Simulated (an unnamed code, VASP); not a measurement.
# Cross-check of InGeHPb between VASP and the unnamed code

Aim: how closely do two programs agree when they are given the same cell, functional and k mesh? The cell is generated by rule, not measured, and may not be a known phase. The cell is taken from a series of runs on this material, whose earlier steps may have relaxed, scaled, displaced or heated it; both programs get it as it stands.

Calculated with the unnamed code; plane waves, with VASP 6.6.1 beside it; PBE.

The structure was built from a prototype and need not be the compound's stable phase.

**1. Set-up**

Symmetry: P3m1, No. 156, trigonal system. The conventional cell has a = 4.380 Å, b = 4.380 Å, c = 5.464 Å, α = 90.00°, β = 90.00°, γ = 120.00°. Pb has 3 H at 2.64 Å and 3 Ge at 3.06 Å nearest. Nearest to In lie 1 H at 1.90 Å and 3 Ge at 2.75 Å. Nearest to Ge lie 3 In at 2.75 Å and 3 Pb at 3.06 Å. Nearest to H lie 1 In at 1.90 Å. Farther neighbours are not listed.

Structure file:

```cif
data_structure
_symmetry_space_group_name_H-M 'P3m1'
_symmetry_Int_Tables_number 156
_cell_length_a 4.3801
_cell_length_b 4.3801
_cell_length_c 5.4637
_cell_angle_alpha 90.000
_cell_angle_beta 90.000
_cell_angle_gamma 120.000
_cell_volume 90.78
loop_
_atom_site_label
_atom_site_type_symbol
_atom_site_symmetry_multiplicity
_atom_site_Wyckoff_symbol
_atom_site_fract_x
_atom_site_fract_y
_atom_site_fract_z
_atom_site_occupancy
Pb1 Pb 1 b 0.33333 0.66667 0.95549 1
In1 In 1 a 0.00000 0.00000 0.44187 1
Ge1 Ge 1 c 0.66667 0.33333 0.63854 1
H1 H 1 a 0.00000 0.00000 0.09330 1
```

**2. VASP: zone-centre phonons, PBE**

Second derivatives magnify differences that forces hide, and they need a tight electronic threshold.

Lines of VASP's logs that name or quote its potential files are left out.

Input file INCAR:

```
SYSTEM = InGeHPb
PREC = Accurate
ENCUT = 500
EDIFF = 1E-08
NELM = 120
ISMEAR = 1
SIGMA = 0.2
LREAL = .FALSE.
ALGO = Normal
GGA = PE
NBANDS = 27
LORBIT = 11
LWAVE = .FALSE.
LCHARG = .FALSE.
ISIF = 2
IBRION = 8
LASPH = .TRUE.
GGA_COMPAT = .FALSE.
KPAR = 2
```

Input file POSCAR:

```
InGeHPb
1.0
    4.3800982655      0.0000000000      0.0000000000
   -2.1900491328      3.7932763690      0.0000000000
    0.0000000000      0.0000000000      5.4636583920
Pb In Ge H
1 1 1 1
Direct
    0.3333333333      0.6666666667      0.9554876632
    1.0000000000      0.0000000000      0.4418684429
    0.6666666666      0.3333333334      0.6385446731
    1.0000000000      0.0000000000      0.0932972209
```

Input file KPOINTS:

```
Automatic mesh
0
Gamma
12 12 8
0 0 0
```

PAW data sets: Pb_d, In_d, Ge_d and H (PBE family, release 64).

Command:

```bash
mpirun -np 2 vasp_std
```

Numbers of over 12 decimals in the logs are rounded to 6 here.

The log of the run:

```text
[banner, memory and clock lines left out]
running    2 mpi-ranks, on    1 nodes
 distrk:  each k-point on    1 cores,    2 groups
 distr:  one band on    1 cores,    1 groups

 POSCAR found type information on POSCAR PbInGeH
 POSCAR found :  4 types and       4 ions
 LDA part: xc-table for (Slater+PW92), standard interpolation
 POSCAR, INCAR and KPOINTS ok, starting setup
 FFT: planning ... GRIDC
 FFT: planning ... GRID_SOFT
 FFT: planning ... GRID
 WAVECAR not read
 entering main loop
       N       E                     dE             d eps       ncg     rms          rms(c)
DAV:   1     0.401526269655E+03    0.40153E+03   -0.20723E+04  7339   0.279E+03
DAV:   2     0.412171588385E+02   -0.36031E+03   -0.35472E+03  7074   0.610E+02
DAV:   3    -0.109415339752E+02   -0.52159E+02   -0.51624E+02  8180   0.202E+02
DAV:   4    -0.134529285108E+02   -0.25114E+01   -0.25059E+01  8506   0.495E+01
DAV:   5    -0.135229390377E+02   -0.70011E-01   -0.70000E-01  9263   0.845E+00    0.511E+00
DAV:   6    -0.129961263978E+02    0.52681E+00   -0.93978E-01  9441   0.778E+00    0.240E+00
DAV:   7    -0.129338014179E+02    0.62325E-01   -0.49734E-01  8904   0.408E+00    0.587E-01
DAV:   8    -0.129365949567E+02   -0.27935E-02   -0.45008E-02  7694   0.167E+00    0.376E-01
DAV:   9    -0.129375221645E+02   -0.92721E-03   -0.31911E-03  8484   0.546E-01    0.139E-01
DAV:  10    -0.129376572005E+02   -0.13504E-03   -0.44341E-04  9267   0.202E-01    0.822E-02
DAV:  11    -0.129376966427E+02   -0.39442E-04   -0.70880E-05  9047   0.534E-02    0.133E-02
DAV:  12    -0.129376958586E+02    0.78416E-06   -0.13927E-05  8303   0.339E-02    0.854E-03
DAV:  13    -0.129376969567E+02   -0.10981E-05   -0.40897E-06  8386   0.121E-02    0.211E-03
DAV:  14    -0.129376969704E+02   -0.13711E-07   -0.64039E-07  9863   0.536E-03    0.138E-03
DAV:  15    -0.129376969934E+02   -0.23013E-07   -0.13238E-07  6645   0.225E-03    0.235E-04
DAV:  16    -0.129376969965E+02   -0.30359E-08   -0.12132E-08  5845   0.731E-04
   1 F= -.12937697E+02 E0= -.12937459E+02  d E =-.714597E-03
 Linear response reoptimize wavefunctions to high precision
DAV:   1    -0.129376969941E+02    0.23947E-08   -0.30434E-09  5908   0.418E-04
DAV:   2    -0.129376969941E+02   -0.63665E-11   -0.32528E-10  4284   0.163E-04
 Linear response DOF=           8
 Linear response progress:
  Degree of freedom:   1/  8
       N       E                     dE             d eps       ncg     rms          rms(c)
RMM:   1    -0.332992053449E+00   -0.33299E+00   -0.23100E-01 48014   0.330E+00
RMM:   2    -0.334879348800E+00   -0.18873E-02   -0.21101E-02 54293   0.821E-01    0.366E-02
RMM:   3    -0.334820044132E+00    0.59305E-04   -0.20467E-03 67458   0.268E-01    0.202E-02
RMM:   4    -0.334540989162E+00    0.27905E-03   -0.26073E-04 72597   0.976E-02    0.675E-03
RMM:   5    -0.334465723506E+00    0.75266E-04   -0.37218E-05 70244   0.345E-02    0.248E-03
RMM:   6    -0.334458005692E+00    0.77178E-05   -0.63953E-06 69074   0.132E-02    0.736E-04
RMM:   7    -0.334457943273E+00    0.62419E-07   -0.14912E-06 69678   0.588E-03    0.389E-04
RMM:   8    -0.334456674464E+00    0.12688E-05   -0.29443E-07 63317   0.280E-03    0.137E-04
RMM:   9    -0.334456130218E+00    0.54425E-06   -0.10473E-07 68313   0.135E-03    0.774E-05
RMM:  10    -0.334455758928E+00    0.37129E-06    0.74926E-09 68089   0.719E-04    0.251E-05
RMM:  11    -0.334455578111E+00    0.18082E-06    0.28672E-08 71116   0.393E-04    0.170E-05
RMM:  12    -0.334455405460E+00    0.17265E-06    0.36951E-08 68204   0.234E-04    0.447E-06
RMM:  13    -0.334455450558E+00   -0.45098E-07    0.39385E-08 69009   0.154E-04    0.134E-05
RMM:  14    -0.334455414621E+00    0.35937E-07    0.30277E-08 59240   0.110E-04    0.108E-05
RMM:  15    -0.334455366162E+00    0.48459E-07    0.13842E-08 61225   0.876E-05    0.301E-06
RMM:  16    -0.334455366946E+00   -0.78412E-09    0.63932E-09 55762   0.755E-05    0.429E-06
 first order change of Fermi-energy   0.39283E-05
 force on displaced ion       1 direction 1 :   0.026  -0.002   0.000
 Linear response progress:
  Degree of freedom:   2/  8
       N       E                     dE             d eps       ncg     rms          rms(c)
RMM:   1    -0.343266157188E+00   -0.34327E+00   -0.21749E-01 11491   0.333E+00
RMM:   2    -0.345463427363E+00   -0.21973E-02   -0.22336E-02 13184   0.813E-01    0.393E-02
RMM:   3    -0.345480251139E+00   -0.16824E-04   -0.20711E-03 15060   0.259E-01    0.206E-02
RMM:   4    -0.345333416564E+00    0.14683E-03   -0.25731E-04 14344   0.884E-02    0.887E-03
RMM:   5    -0.345239761182E+00    0.93655E-04   -0.37544E-05 13319   0.359E-02    0.227E-03
RMM:   6    -0.345227293815E+00    0.12467E-04   -0.79964E-06 13949   0.157E-02    0.142E-03
RMM:   7    -0.345226157465E+00    0.11363E-05   -0.14974E-06 12732   0.671E-03    0.656E-04
RMM:   8    -0.345226577694E+00   -0.42023E-06   -0.34336E-07 14453   0.313E-03    0.302E-04
[...]
force on displaced ion       1 direction 3 :  -0.000   0.000  -1.937
 Linear response progress:
  Degree of freedom:   3/  8
       N       E                     dE             d eps       ncg     rms          rms(c)
RMM:   1    -0.234211693044E+00   -0.23421E+00   -0.11965E-01 45843   0.321E+00
RMM:   2    -0.236519164934E+00   -0.23075E-02   -0.23610E-02 59726   0.744E-01    0.636E-02
[...]
RMM:  16    -0.241739196630E+00   -0.21685E-08    0.37377E-08 15387   0.869E-05    0.197E-04
 first order change of Fermi-energy  -0.31284E-01
 force on displaced ion       2 direction 3 :  -0.000  -0.000  -6.516
 Linear response progress:
  Degree of freedom:   5/  8
       N       E                     dE             d eps       ncg     rms          rms(c)
RMM:   1    -0.188318557824E+00   -0.18832E+00    0.75141E+00 34671   0.371E+01
RMM:   2    -0.196716492246E+00   -0.83979E-02   -0.15937E-02 61922   0.939E-01    0.648E-02
RMM:   3    -0.196941791078E+00   -0.22530E-03   -0.20083E-03 63301   0.332E-01    0.411E-02
RMM:   4    -0.197149990136E+00   -0.20820E-03   -0.38257E-04 65884   0.154E-01    0.130E-02
RMM:   5    -0.197160049027E+00   -0.10059E-04   -0.71251E-05 67083   0.594E-02    0.917E-03
RMM:   6    -0.197206260802E+00   -0.46212E-04   -0.16456E-05 69276   0.285E-02    0.173E-03
RMM:   7    -0.197206974241E+00   -0.71344E-06   -0.44322E-06 70354   0.126E-02    0.172E-03
RMM:   8    -0.197217262939E+00   -0.10289E-04   -0.14261E-06 70923   0.585E-03    0.609E-04
RMM:   9    -0.197222052523E+00   -0.47896E-05   -0.11920E-06 71668   0.273E-03    0.113E-04
RMM:  10    -0.197221319922E+00    0.73260E-06   -0.12670E-06 70289   0.146E-03    0.179E-04
RMM:  11    -0.197222157242E+00   -0.83732E-06   -0.12873E-06 72850   0.743E-04    0.923E-05
RMM:  12    -0.197223095765E+00   -0.93852E-06   -0.66455E-07 72870   0.402E-04    0.323E-05
RMM:  13    -0.197222810480E+00    0.28528E-06   -0.39181E-07 67727   0.237E-04    0.347E-05
RMM:  14    -0.197222978111E+00   -0.16763E-06   -0.26445E-07 71822   0.143E-04    0.169E-05
RMM:  15    -0.197222893784E+00    0.84327E-07   -0.14071E-07 70609   0.972E-05    0.295E-05
RMM:  16    -0.197223037383E+00   -0.14360E-06   -0.94081E-08 69905   0.712E-05    0.746E-06
RMM:  17    -0.197223098422E+00   -0.61039E-07   -0.39829E-08 71252   0.562E-05    0.995E-07
RMM:  18    -0.197223098162E+00    0.25986E-09   -0.25920E-08 66638   0.464E-05    0.417E-07
 first order change of Fermi-energy  -0.16770E-04
 force on displaced ion       3 direction 1 :  -4.340  -0.001   0.000
 Linear response progress:
  Degree of freedom:   6/  8
       N       E                     dE             d eps       ncg     rms          rms(c)
RMM:   1    -0.192065088845E+00   -0.19207E+00    0.82935E+00  7846   0.392E+01
RMM:   2    -0.200319264850E+00   -0.82542E-02   -0.15179E-02 13336   0.910E-01    0.635E-02
RMM:   3    -0.200463260467E+00   -0.14400E-03   -0.19306E-03 14023   0.340E-01    0.327E-02
RMM:   4    -0.200516347172E+00   -0.53087E-04   -0.31410E-04 13363   0.153E-01    0.122E-02
RMM:   5    -0.200563228006E+00   -0.46881E-04   -0.62309E-05 12834   0.720E-02    0.478E-03
RMM:   6    -0.200589385205E+00   -0.26157E-04   -0.15300E-05 14759   0.326E-02    0.279E-03
RMM:   7    -0.200596640653E+00   -0.72554E-05   -0.36683E-06 13731   0.146E-02    0.165E-03
RMM:   8    -0.200603364225E+00   -0.67236E-05   -0.86745E-07 14632   0.654E-03    0.496E-04
RMM:   9    -0.200603120393E+00    0.24383E-06   -0.22056E-07 14502   0.318E-03    0.417E-04
RMM:  10    -0.200604315719E+00   -0.11953E-05   -0.62254E-08 15986   0.154E-03    0.846E-05
RMM:  11    -0.200603984453E+00    0.33127E-06   -0.19550E-08 13640   0.818E-04    0.244E-04
RMM:  12    -0.200604499236E+00   -0.51478E-06   -0.21517E-08 15674   0.429E-04    0.481E-05
RMM:  13    -0.200604502873E+00   -0.36373E-08   -0.39720E-09 15417   0.228E-04    0.129E-04
 first order change of Fermi-energy  -0.18732E-01
 force on displaced ion       3 direction 3 :  -0.000  -0.000  -2.758
 Linear response progress:
  Degree of freedom:   7/  8
       N       E                     dE             d eps       ncg     rms          rms(c)
RMM:   1    -0.163353565907E-01   -0.16335E-01   -0.82379E-03 54579   0.477E-01
RMM:   2    -0.156342636117E-01    0.70109E-03   -0.10454E-03 50605   0.179E-01    0.689E-02
RMM:   3    -0.159662854769E-01   -0.33202E-03   -0.20502E-04 59396   0.812E-02    0.395E-02
RMM:   4    -0.165726902380E-01   -0.60640E-03   -0.85462E-05 61485   0.383E-02    0.430E-03
RMM:   5    -0.166376307821E-01   -0.64941E-04   -0.74647E-06 67829   0.163E-02    0.217E-03
RMM:   6    -0.166325578139E-01    0.50730E-05   -0.12442E-06 69350   0.605E-03    0.108E-03
RMM:   7    -0.166333763719E-01   -0.81856E-06   -0.24487E-07 70540   0.242E-03    0.574E-04
RMM:   8    -0.166335596405E-01   -0.18327E-06   -0.41698E-08 69758   0.891E-04    0.318E-04
RMM:   9    -0.166341226698E-01   -0.56303E-06   -0.11869E-08 63034   0.418E-04    0.412E-05
RMM:  10    -0.166337769827E-01    0.34569E-06   -0.24616E-09 65425   0.194E-04    0.307E-05
RMM:  11    -0.166337977036E-01   -0.20721E-07   -0.67147E-10 68183   0.853E-05    0.129E-05
RMM:  12    -0.166338126398E-01   -0.14936E-07    0.67847E-11 70074   0.412E-05    0.339E-06
RMM:  13    -0.166338225243E-01   -0.98845E-08   -0.15005E-09 66897   0.237E-05    0.467E-06
 first order change of Fermi-energy  -0.15741E-05
 force on displaced ion       4 direction 1 :  -0.101   0.000  -0.000
 Linear response progress:
  Degree of freedom:   8/  8
       N       E                     dE             d eps       ncg     rms          rms(c)
RMM:   1    -0.168543652270E-01   -0.16854E-01   -0.57431E-03 11836   0.724E-01
RMM:   2    -0.161600767524E-01    0.69429E-03   -0.90957E-04 11421   0.185E-01    0.113E-01
RMM:   3    -0.165174937783E-01   -0.35742E-03   -0.20279E-04 12399   0.893E-02    0.617E-02
RMM:   4    -0.171271859410E-01   -0.60969E-03   -0.11402E-04 12995   0.510E-02    0.104E-02
RMM:   5    -0.172129784734E-01   -0.85793E-04   -0.99522E-06 14139   0.218E-02    0.731E-03
RMM:   6    -0.172316278638E-01   -0.18649E-04   -0.17073E-06 13792   0.910E-03    0.522E-03
RMM:   7    -0.172416453631E-01   -0.10017E-04   -0.33694E-07 15112   0.380E-03    0.295E-03
RMM:   8    -0.172529542546E-01   -0.11309E-04   -0.77454E-08 14798   0.179E-03    0.352E-04
RMM:   9    -0.172546157861E-01   -0.16615E-05   -0.11971E-08 14690   0.818E-04    0.469E-04
RMM:  10    -0.172545424375E-01    0.73349E-07   -0.99557E-09 16391   0.351E-04    0.968E-04
RMM:  11    -0.172546586407E-01   -0.11620E-06   -0.17136E-09 12940   0.172E-04    0.879E-04
RMM:  12    -0.172546866150E-01   -0.27974E-07   -0.17916E-09 13711   0.870E-05    0.452E-04
RMM:  13    -0.172546946079E-01   -0.79929E-08   -0.25649E-09 15325   0.435E-05    0.384E-04
 first order change of Fermi-energy   0.23499E+00
 force on displaced ion       4 direction 3 :  -0.000   0.000  -4.197
 Linear response finished
```

(Part 1 of 2 ends here.)

[Lines on the potential files, build, host, timing and source positions are cut from VASP's logs without a mark.]

[Logs are printed without paths, hosts, clocks, repeated set-up lines and the standing remarks that a program may print on its own settings, such as how far it seeks lower states.]

[Hosts, paths, dates, database ids (printed as entryN), source tags and the programs' standing remarks are cut or masked in the printed files.]

[VASP runs that did not converge can be left out without a line of their own.]
